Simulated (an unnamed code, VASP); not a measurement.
# Cross-check of GaAs between VASP and the unnamed code, part 2 of 2

Wanted: the spread between two codes on one cell, functional and k mesh. The cell is taken from a series of runs on this material, whose earlier steps may have relaxed, scaled, displaced or heated it; both programs get it as it stands.

VASP 6.6.1 and the unnamed code.

So far: The structure; the unnamed code: relaxation of cell and atoms, PBEsol.

**3. VASP: relaxation of cell and atoms, PBEsol**

Level of this step: PBEsol; plane waves and PAW (As, Ga_d) (VASP).

The same cell, functional, mesh and smearing now go to VASP, with its own data sets.

Lines of VASP's logs that name or quote its potential files are left out.

Input file INCAR:

```
SYSTEM = GaAs
PREC = Accurate
ENCUT = 500
EDIFF = 1E-07
NELM = 120
ISMEAR = -1
SIGMA = 0.02
LREAL = .FALSE.
ALGO = Normal
GGA = PS
NBANDS = 89
LORBIT = 11
LWAVE = .FALSE.
LCHARG = .FALSE.
ISIF = 3
IBRION = 2
NSW = 80
EDIFFG = -0.005
LASPH = .TRUE.
GGA_COMPAT = .FALSE.
NELMIN = 4
EFERMI = MIDGAP
KPAR = 4
```

Input file POSCAR:

```
GaAs
1.0
    4.0000000000      0.0000000000      0.0000000000
   -2.0000000000      3.4641016200      0.0000000000
    0.0000000000      0.0000000000     26.1278905900
As Ga
8 8
Direct
    0.3333333300      0.6666666700      0.0937500000
    0.6666666700      0.3333333300      0.2187500000
    0.0000000000      0.0000000000      0.3437500000
    0.3333333300      0.6666666700      0.4687500000
    0.6666666700      0.3333333300      0.5937500000
    0.3333333300      0.6666666700      0.7187500000
    0.0000000000      0.0000000000      0.8437500000
    0.6666666700      0.3333333300      0.9687500000
    0.3333333300      0.6666666700      0.0000000000
    0.6666666700      0.3333333300      0.1250000000
    0.0000000000      0.0000000000      0.2500000000
    0.3333333300      0.6666666700      0.3750000000
    0.6666666700      0.3333333300      0.5000000000
    0.3333333300      0.6666666700      0.6250000000
    0.0000000000      0.0000000000      0.7500000000
    0.6666666700      0.3333333300      0.8750000000
```

Input file KPOINTS:

```
Automatic mesh
0
Gamma
10 10 2
0 0 0
```

The projector-augmented-wave data sets are As and Ga_d (PBE family, release 64).

Started as:

```
> mpirun -np 4 vasp_std
```

Numbers of over 12 decimals in the logs are rounded to 6 here.

The program printed:

```text
[banner, memory and clock lines left out]
running    4 mpi-ranks, on    1 nodes
 distrk:  each k-point on    1 cores,    4 groups
 distr:  one band on    1 cores,    1 groups

 POSCAR found type information on POSCAR AsGa
 POSCAR found :  2 types and      16 ions
|                                                                             |
|               ----> ADVICE to this user running VASP <----                  |
|                                                                             |
|     You enforced a specific xc type in the INCAR file but a different       |
|     [... a line on the potential file left out ...]
|     I HOPE YOU KNOW WHAT YOU ARE DOING!                                     |
|                                                                             |

 LDA part: xc-table for (Slater+PW92), standard interpolation
 POSCAR, INCAR and KPOINTS ok, starting setup
 FFT: planning ... GRIDC
 FFT: planning ... GRID_SOFT
 FFT: planning ... GRID
 WAVECAR not read
 entering main loop
       N       E                     dE             d eps       ncg     rms          rms(c)
DAV:   1     0.149803654370E+04    0.14980E+04   -0.59851E+04  5544   0.226E+03
DAV:   2     0.262480828588E+03   -0.12356E+04   -0.11802E+04  5032   0.668E+02
DAV:   3    -0.460703382292E+02   -0.30855E+03   -0.29048E+03  6260   0.212E+02
DAV:   4    -0.726196488513E+02   -0.26549E+02   -0.26087E+02  5669   0.599E+01
DAV:   5    -0.742663883659E+02   -0.16467E+01   -0.16389E+01  6864   0.159E+01    0.845E+00
DAV:   6    -0.729406085782E+02    0.13258E+01   -0.24603E+00  7206   0.134E+01    0.468E+00
DAV:   7    -0.727008577716E+02    0.23975E+00   -0.12477E+00  6219   0.372E+00    0.116E+00
DAV:   8    -0.726955902698E+02    0.52675E-02   -0.24710E-01  5714   0.390E+00    0.333E-01
DAV:   9    -0.726959624876E+02   -0.37222E-03   -0.37631E-02  6230   0.212E+00    0.123E-01
DAV:  10    -0.726965042075E+02   -0.54172E-03   -0.87316E-03  5984   0.100E+00    0.859E-02
DAV:  11    -0.726965970641E+02   -0.92857E-04   -0.16301E-03  6584   0.278E-01    0.667E-02
DAV:  12    -0.726967008370E+02   -0.10377E-03   -0.48981E-04  6122   0.316E-01    0.281E-02
DAV:  13    -0.726967638877E+02   -0.63051E-04   -0.16574E-04  5603   0.169E-01    0.148E-02
DAV:  14    -0.726967664243E+02   -0.25365E-05   -0.55852E-05  6754   0.472E-02    0.693E-03
DAV:  15    -0.726967662276E+02    0.19665E-06   -0.54525E-06  6836   0.218E-02    0.406E-03
DAV:  16    -0.726967677523E+02   -0.15247E-05   -0.86364E-06  7129   0.617E-02    0.540E-03
DAV:  17    -0.726967665506E+02    0.12017E-05   -0.35880E-06  6566   0.326E-02    0.809E-04
DAV:  18    -0.726967665646E+02   -0.13955E-07   -0.55796E-07  4957   0.674E-03
   1 F= -.72696767E+02 E0= -.72696767E+02  d E =-.726968E+02
[... from here on, the cycles between the ionic steps are left out ...]
   2 F= -.72698650E+02 E0= -.72698649E+02  d E =-.188298E-02
   4 F= -.72699083E+02 E0= -.72699083E+02  d E =-.392455E-03
   5 F= -.72699161E+02 E0= -.72699161E+02  d E =-.470449E-03
   6 F= -.72699164E+02 E0= -.72699164E+02  d E =-.473358E-03
   7 F= -.72699272E+02 E0= -.72699272E+02  d E =-.107591E-03
   8 F= -.72699301E+02 E0= -.72699301E+02  d E =-.136763E-03
   9 F= -.72699301E+02 E0= -.72699301E+02  d E =-.137115E-03
  10 F= -.72699311E+02 E0= -.72699311E+02  d E =-.146511E-03
  11 F= -.72699343E+02 E0= -.72699343E+02  d E =-.325128E-04
  12 F= -.72699343E+02 E0= -.72699343E+02  d E =-.325346E-04
  13 F= -.72699343E+02 E0= -.72699343E+02  d E =-.326700E-04
 curvature:  -0.43 expect dE=-0.483E-05 dE for cont linesearch -0.213E-07
 trial: gam= 0.26733 g(F)=  0.102E-04 g(S)=  0.113E-05 ort =-0.191E-05 (trialstep = 0.132E+01)
 search vector abs. value=  0.155E-04
 bond charge predicted
       N       E                     dE             d eps       ncg     rms          rms(c)
DAV:   1    -0.726993534760E+02   -0.10004E-04   -0.19422E-03  6354   0.175E-01    0.210E-02
DAV:   2    -0.726993524149E+02    0.10611E-05   -0.10562E-04  6142   0.705E-02    0.101E-02
DAV:   3    -0.726993509822E+02    0.14328E-05   -0.16653E-05  6676   0.371E-02    0.335E-03
DAV:   4    -0.726993510569E+02   -0.74739E-07   -0.35671E-06  5658   0.321E-02    0.107E-03
DAV:   5    -0.726993512239E+02   -0.16697E-06   -0.16975E-06  5823   0.107E-02    0.721E-04
DAV:   6    -0.726993512393E+02   -0.15389E-07   -0.24716E-07  3573   0.716E-03
  14 F= -.72699351E+02 E0= -.72699351E+02  d E =-.778483E-05
 trial-energy change:   -0.000008  1 .order   -0.000007   -0.000014    0.000001
 step:   1.2588(harm=  1.2343)  dis= 0.00046  next Energy=   -72.699351 (dE=-0.780E-05)
 reached required accuracy - stopping structural energy minimisation
```

Hardware: 4 MPI ranks of Intel Xeon 6975P-C (Granite Rapids), shared host.

Parts of OUTCAR (step 3):

```text
ion  position               nearest neighbor table
   1  0.333  0.667  0.094-  10 2.45  10 2.45   9 2.45  10 2.45
   2  0.667  0.333  0.219-  11 2.45  10 2.45  11 2.45  11 2.45
   3  0.000  0.000  0.344-  12 2.45  11 2.45  12 2.45  12 2.45
   4  0.333  0.667  0.469-  13 2.45  13 2.45  12 2.45  13 2.45
   5  0.667  0.333  0.594-  14 2.45  14 2.45  13 2.45  14 2.45
   6  0.333  0.667  0.719-  15 2.45  14 2.45  15 2.45  15 2.45
   7  0.000  0.000  0.844-  16 2.45  15 2.45  16 2.45  16 2.45
   8  0.667  0.333  0.969-   9 2.45   9 2.45  16 2.45   9 2.45
   9  0.333  0.667  0.000-   8 2.45   8 2.45   1 2.45   8 2.45
  10  0.667  0.333  0.125-   1 2.45   1 2.45   2 2.45   1 2.45
  11  0.000  0.000  0.250-   2 2.45   3 2.45   2 2.45   2 2.45
  12  0.333  0.667  0.375-   3 2.45   4 2.45   3 2.45   3 2.45
  13  0.667  0.333  0.500-   4 2.45   4 2.45   5 2.45   4 2.45
  14  0.333  0.667  0.625-   5 2.45   5 2.45   6 2.45   5 2.45
  15  0.000  0.000  0.750-   6 2.45   7 2.45   6 2.45   6 2.45
  16  0.667  0.333  0.875-   7 2.45   8 2.45   7 2.45   7 2.45

  LATTYP: Found a hexagonal cell.
 ALAT       =     4.0000000000
 C/A-ratio  =     6.5319726475

 Subroutine GETGRP returns: Found 12 space group operations
 (whereof  6 operations were pure point group operations)

The static configuration has the point symmetry C_3v.
 The point group associated with its full space group is C_6v.

 Found     28 irreducible k-points:

   k-points           NKPTS =     28   k-points in BZ     NKDIM =     28   number of bands    NBANDS=     89

   dimension x,y,z NGX =    30 NGY =   30 NGZ =  192
   dimension x,y,z NGXF=    60 NGYF=   60 NGZF=  384

   ENCUT  =  500.0 eV  36.75 Ry    6.06 a.u.   7.29  7.29 47.64*2*pi/ulx,y,z

   NELECT =     144.0000    total number of electrons

 k-points in reciprocal lattice and weights: Automatic mesh
   0.00000000  0.00000000  0.00000000       0.005
   0.10000000 -0.00000000  0.00000000       0.030
   0.20000000 -0.00000000  0.00000000       0.030
   0.30000000  0.00000000  0.00000000       0.030
   0.40000000  0.00000000  0.00000000       0.030
   0.50000000 -0.00000000  0.00000000       0.015
   0.10000000  0.10000000  0.00000000       0.030
   0.20000000  0.10000000  0.00000000       0.060
   0.30000000  0.10000000  0.00000000       0.060
[...]
0.40000000  0.20000000  0.50000000       0.030
   0.30000000  0.30000000  0.50000000       0.030

 average (electrostatic) potential at core
       1 -50.2427       2 -50.2638       3 -50.2623       4 -50.2522       5 -50.2427
       6 -50.2638       7 -50.2623       8 -50.2522       9 -66.2629      10 -66.2604
      11 -66.2697      12 -66.2720      13 -66.2629      14 -66.2604      15 -66.2697
      16 -66.2720

 E-fermi :   4.0040

 k-point     1 :       0.0000    0.0000    0.0000
  band No.  band energies     occupation
    ...
     68       3.5695      2.00000
     69       3.5695      2.00000
     70       3.7376      2.00000
     71       3.7854      1.99996
     72       3.7854      1.99996
     73       4.2064      0.00008
     74       4.6202      0.00000
     75       4.7071      0.00000
     76       4.8315      0.00000
     77       5.0929      0.00000
    ...

 k-point     2 :       0.1000   -0.0000    0.0000
  band No.  band energies     occupation
    ...
     68       3.0935      2.00000
     69       3.3889      2.00000
     70       3.4220      2.00000
     71       3.6014      2.00000
     72       3.6598      2.00000
     73       5.2187      0.00000
     74       5.4293      0.00000
     75       5.5086      0.00000
     76       5.6307      0.00000
     77       5.7756      0.00000
    ...

 k-point     3 :       0.2000   -0.0000    0.0000
  band No.  band energies     occupation
    ...
     68       2.6838      2.00000
     69       3.0452      2.00000
     70       3.0633      2.00000
     71       3.2370      2.00000
     72       3.3353      2.00000
     73       5.4009      0.00000
     74       5.5876      0.00000
     75       5.8410      0.00000
     76       6.1131      0.00000
     77       6.1459      0.00000
    ...

  Total        0.0064476      0.0064476      0.0054083      0.0000000      0.0000000      0.0000000
  in kB        0.0284492      0.0284492      0.0238634      0.0000000      0.0000000      0.0000000
  external PRESSURE =       0.0269206 kB  Pullay stress =       0.0000000 kB

  energy-cutoff  :      500.00
  volume of cell :      363.11
      direct lattice vectors                 reciprocal lattice vectors
     4.000797899 -0.000000000  0.000000000     0.249950141  0.144308781 -0.000000000
    -2.000398950  3.464792621 -0.000000000     0.000000000  0.288617562 -0.000000000
     0.000000000  0.000000000 26.194607921    -0.000000000 -0.000000000  0.038175796

 POSITION                                       TOTAL-FORCE (eV/Angst)
 -----------------------------------------------------------------------------------
     -0.00000      2.30986      2.46198        -0.000000      0.000000      0.000333
      2.00040      1.15493      5.73162        -0.000000      0.000000     -0.000620
     -2.00040      3.46479      9.00166        -0.000000      0.000000      0.002204
     -0.00000      2.30986     12.27045        -0.000000      0.000000     -0.000564
      2.00040      1.15493     15.55928         0.000000      0.000000      0.000333
     -0.00000      2.30986     18.82892         0.000000     -0.000000     -0.000620
      0.00000      0.00000     22.09896         0.000000      0.000000      0.002204
      2.00040      1.15493     25.36776        -0.000000     -0.000000     -0.000564
     -0.00000      2.30986     26.19157        -0.000000     -0.000000     -0.000371
      2.00040      1.15493      3.28180         0.000000      0.000000      0.001467
      0.00000      0.00000      6.55008        -0.000000     -0.000000     -0.001757
     -0.00000      2.30986      9.82035         0.000000      0.000000     -0.000691
      2.00040      1.15493     13.09426         0.000000      0.000000     -0.000371
     -0.00000      2.30986     16.37910        -0.000000     -0.000000      0.001467
      0.00000      0.00000     19.64738         0.000000      0.000000     -0.001757
      2.00040      1.15493     22.91765        -0.000000      0.000000     -0.000691
 -----------------------------------------------------------------------------------
    total drift:                               -0.000001     -0.000001      0.002116

  FREE ENERGIE OF THE ION-ELECTRON SYSTEM (eV)
  ---------------------------------------------------
  free  energy   TOTEN  =       -72.6993512393 eV

  energy  without entropy=      -72.6993510506  energy(sigma->0) =      -72.69935114

 reached required accuracy - stopping structural energy minimisation

 total charge
# of ion       s       p       d       tot
------------------------------------------
    1        1.213   1.585   0.031   2.829
    2        1.213   1.587   0.031   2.830
    3        1.213   1.587   0.031   2.831
    4        1.212   1.587   0.031   2.830
    5        1.213   1.585   0.031   2.829
    6        1.213   1.587   0.031   2.830
    7        1.213   1.587   0.031   2.831
    8        1.212   1.587   0.031   2.830
    9        0.884   0.794   9.993  11.670
   10        0.882   0.799   9.994  11.675
   11        0.884   0.799   9.993  11.677
   12        0.884   0.799   9.994  11.676
   13        0.884   0.794   9.993  11.670
   14        0.882   0.799   9.994  11.675
   15        0.884   0.799   9.993  11.677
   16        0.884   0.799   9.994  11.676
--------------------------------------------------
tot         16.766  19.074  80.196 116.036

[... 3 further parts left out ...]
```

The run keeps the 12 symmetry operations of its start, so it cannot find a distortion of lower symmetry.

**4. Comparison**

Known differences besides the potentials themselves: the data sets hold 224 valence electrons in the unnamed code (on its PAW soft_1 files) and 144 in VASP; the cutoff is 600 eV in the unnamed code and 500 eV in VASP; the unnamed code makes its cores anew for this functional, VASP keeps those of its PBE data sets. Total energies have different zeros and are not compared.

Both answers:

```
                                         quantity  unnamed   VASP  difference
                                      volume (Å³)  362.42  363.11     -0.19 %
edge a after relaxation, in the typed setting (Å)   3.998   4.001     -0.06 %
edge c after relaxation, in the typed setting (Å)  26.178  26.195     -0.06 %
```

**5. Results**

* difference in volume (relaxation of cell and atoms, PBEsol): -0.19 %

**Reading.** The difference in volume is -0.19 % (relaxation of cell and atoms, PBEsol), within the 1.2 % picked in this series as the mark of a large difference, as far as the stopping tolerances let one tell. The data sets hold unlike numbers of valence electrons (224 in the unnamed code and 144 in VASP), so part of the differences may come from the potentials. Such differences can come from data sets, numerical settings and the points named under the comparisons, not from the functional's error against experiment.

[Lines on the potential files, build, host, timing and source positions are cut from VASP's logs without a mark.]

[Logs are printed without paths, hosts, clocks, repeated set-up lines and the standing remarks that a program may print on its own settings, such as how far it seeks lower states.]

[Hosts, paths, dates, database ids (printed as entryN), source tags and the programs' standing remarks are cut or masked in the printed files.]

[VASP runs that did not converge can be left out without a line of their own.]
